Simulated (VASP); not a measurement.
These are PBEsol GGA, VASP's PBE PAW potentials (set 64) (plane waves; VASP 6.6.1) values and carry that method's errors.

A VASP calculation is set up with these files.

**INCAR**
```
SYSTEM = Ag2O
PREC = Accurate
ENCUT = 520
EDIFF = 1E-7
NELM = 100
ALGO = Normal
LREAL = .FALSE.
LASPH = .TRUE.
ISMEAR = -5
GGA = PS
LMAXMIX = 4
LWAVE = .FALSE.
LCHARG = .TRUE.
LORBIT = 11
NEDOS = 601
ISIF = 2
LEFG = .TRUE.
```

File KPOINTS:
```
Automatic mesh
0
Gamma
7 7 7
```

**POSCAR**
```
Ag2O
1
    4.7055778965     0.0000000000     0.0000000000
    0.0000000000     4.7055778965     0.0000000000
    0.0000000000     0.0000000000     4.7055778965
Ag O
4 2
Direct
  0.7500000000   0.2500000000   0.7500000000
  0.2500000000   0.7500000000   0.7500000000
  0.7500000000   0.7500000000   0.2500000000
  0.2500000000   0.2500000000   0.2500000000
  0.0000000000   0.0000000000   0.0000000000
  0.5000000000   0.5000000000   0.5000000000
```

POTCAR, in this order: Ag O (PBE.64 set). Program: vasp_std.

What VASP printed:

OSZICAR:
```
       N       E                     dE             d eps       ncg     rms          rms(c)
DAV:   1     0.389164765852E+03    0.38916E+03   -0.28857E+04  1320   0.164E+03
DAV:   2    -0.418018834420E+01   -0.39334E+03   -0.38262E+03  1446   0.365E+02
DAV:   3    -0.275404107318E+02   -0.23360E+02   -0.23120E+02  1518   0.872E+01
DAV:   4    -0.278632667643E+02   -0.32286E+00   -0.32233E+00  1435   0.111E+01
DAV:   5    -0.278662041998E+02   -0.29374E-02   -0.29350E-02  1492   0.104E+00    0.219E+01
DAV:   6    -0.242570967604E+02    0.36091E+01   -0.23082E+01  1615   0.372E+01    0.130E+01
DAV:   7    -0.240011507878E+02    0.25595E+00   -0.21445E+00  1440   0.122E+01    0.933E+00
DAV:   8    -0.240911481951E+02   -0.89997E-01   -0.14584E+00  1447   0.644E+00    0.397E+00
DAV:   9    -0.239692874499E+02    0.12186E+00   -0.37625E-01  1709   0.389E+00    0.924E-01
DAV:  10    -0.239677085770E+02    0.15789E-02   -0.41329E-02  1335   0.114E+00    0.154E-01
DAV:  11    -0.239677673082E+02   -0.58731E-04   -0.54118E-04  1600   0.138E-01    0.126E-01
DAV:  12    -0.239677766339E+02   -0.93257E-05   -0.76190E-05  1469   0.704E-02    0.516E-02
DAV:  13    -0.239677482912E+02    0.28343E-04   -0.14360E-04  1955   0.837E-02    0.172E-02
DAV:  14    -0.239677496744E+02   -0.13832E-05   -0.12532E-05  1354   0.226E-02    0.204E-02
DAV:  15    -0.239677500592E+02   -0.38475E-06   -0.13212E-07  1023   0.221E-03    0.214E-02
DAV:  16    -0.239677603596E+02   -0.10300E-04   -0.17993E-05  1433   0.242E-02    0.495E-02
DAV:  17    -0.239678094967E+02   -0.49137E-04   -0.84740E-05  1430   0.515E-02    0.116E-01
DAV:  18    -0.239677972980E+02    0.12199E-04   -0.37688E-06  1361   0.147E-02    0.106E-01
DAV:  19    -0.239677609818E+02    0.36316E-04   -0.52840E-05  1444   0.409E-02    0.560E-02
DAV:  20    -0.239677552587E+02    0.57232E-05   -0.47296E-06  1424   0.116E-02    0.419E-02
DAV:  21    -0.239677517052E+02    0.35535E-05   -0.24106E-06  1404   0.888E-03    0.309E-02
DAV:  22    -0.239677484634E+02    0.32418E-05   -0.20628E-05  1431   0.196E-02    0.115E-02
DAV:  23    -0.239677484222E+02    0.41153E-07   -0.16247E-07   884   0.315E-03
   1 F= -.23967748E+02 E0= -.23967748E+02  d E =0.000000E+00
```

OUTCAR:
```
------------------------ aborting loop because EDIFF is reached ----------------------------------------
  FORCE on cell =-STRESS in cart. coord.  units (eV):
  Direction    XX          YY          ZZ          XY          YZ          ZX
  --------------------------------------------------------------------------------------
  Total       -0.0830961     -0.0830961     -0.0830961      0.0000000      0.0000000     -0.0000000
  in kB       -1.2777689     -1.2777689     -1.2777689      0.0000000      0.0000000     -0.0000000
  external PRESSURE =      -1.2777689 kB  Pullay stress =       0.0000000 kB
  volume of cell :      104.19
      direct lattice vectors                 reciprocal lattice vectors
     4.705577897  0.000000000  0.000000000     0.212513749  0.000000000  0.000000000
     0.000000000  4.705577897  0.000000000     0.000000000  0.212513749  0.000000000
     0.000000000  0.000000000  4.705577897     0.000000000  0.000000000  0.212513749
  FREE ENERGIE OF THE ION-ELECTRON SYSTEM (eV)
  ---------------------------------------------------
  free  energy   TOTEN  =       -23.9677484222 eV

  energy  without entropy=      -23.9677484222  energy(sigma->0) =      -23.96774842

 total charge

# of ion       s       p       d       tot
------------------------------------------
    1        0.402   0.258   9.179   9.839
    2        0.402   0.258   9.179   9.839
    3        0.402   0.258   9.179   9.839
    4        0.402   0.258   9.179   9.839
    5        1.540   3.397   0.000   4.938
    6        1.540   3.397   0.000   4.938
--------------------------------------------------
tot          4.687   7.826  36.717  49.230

 Electric field gradients after diagonalization (V/A^2)
 (convention: |V_zz| > |V_xx| > |V_yy|)
----------------------------------------------------------------------
 ion       V_xx      V_yy      V_zz     asymmetry (V_yy - V_xx)/ V_zz
----------------------------------------------------------------------
   1      92.135    92.135  -184.271       0.000
   2      92.135    92.135  -184.271       0.000
   3      92.135    92.135  -184.271       0.000
   4      92.135    92.135  -184.271       0.000
   5      -0.000     0.000    -0.000      -0.837
   6       0.000    -0.000    -0.000       0.924
```
(Selected blocks of OUTCAR.)

OUTCAR:
```
 val. band max:        4.6489359590   @ k =   0.0000   0.0000   0.0000

 cond. band min:       4.6490794252   @ k =   0.0000   0.0000   0.0000


 Fermi energy:         4.6492552720

 k-point     1 :       0.0000    0.0000    0.0000
  band No.  band energies     occupation
      1     -14.3142      2.00000
      2     -13.5877      2.00000
      3      -2.4038      2.00000
      4      -2.4038      2.00000
      5      -2.4038      2.00000
      6      -0.1200      2.00000
      7       0.2792      2.00000
      8       0.2792      2.00000
      9       0.4893      2.00000
     10       0.4893      2.00000
     11       0.4893      2.00000
     12       0.7948      2.00000
     13       0.7948      2.00000
     14       0.7948      2.00000
     15       1.4349      2.00000
     16       1.4349      2.00000
     17       1.6026      2.00000
     18       1.6026      2.00000
     19       1.6026      2.00000
     20       1.8131      2.00000
     21       1.8131      2.00000
     22       1.8131      2.00000
     23       1.9996      2.00000
     24       1.9996      2.00000
     25       1.9996      2.00000
     26       4.6489      2.00000
     27       4.6489      2.00000
     28       4.6489      2.00000
     29       4.6491      0.00000
     30       6.5308      0.00000
     31       6.5308      0.00000
     32      11.9125      0.00000
     33      11.9125      0.00000

 k-point     2 :       0.1429    0.0000    0.0000
  band No.  band energies     occupation
      1     -14.2803      2.00000
      2     -13.6263      2.00000
      3      -2.3337      2.00000
      4      -2.3337      2.00000
      5      -2.3050      2.00000
      6      -0.0378      2.00000
      7       0.1026      2.00000
      8       0.1230      2.00000
      9       0.1230      2.00000
     10       0.3333      2.00000
     11       0.5172      2.00000
     12       0.7608      2.00000
     13       0.9245      2.00000
     14       0.9245      2.00000
     15       1.4539      2.00000
...
```

For a metal the tetrahedron method with Blöchl corrections gives inexact stress and forces.

The compound is Ag2O in the cuprite structure. It was relaxed first.
